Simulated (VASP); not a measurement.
All values below come from r2SCAN meta-GGA, VASP's PBE PAW potentials (set 64) (plane waves; VASP).

Gaps are without spin-orbit coupling.

- volume per atom = 38.16 Å^3/atom
- band gap (over mesh and band path) = 2.07 eV
- smallest direct gap (over mesh and band path) = 2.48 eV

Task: Which relaxed crystal gives these values?
(A) LiNbO3, R3c (161)
(B) Fe2O3, R-3c (167)
(C) TlI, Pm-3m (221)
(D) ZrO2, P4_2/nmc (137)

Result: C, TlI, Pm-3m (221)
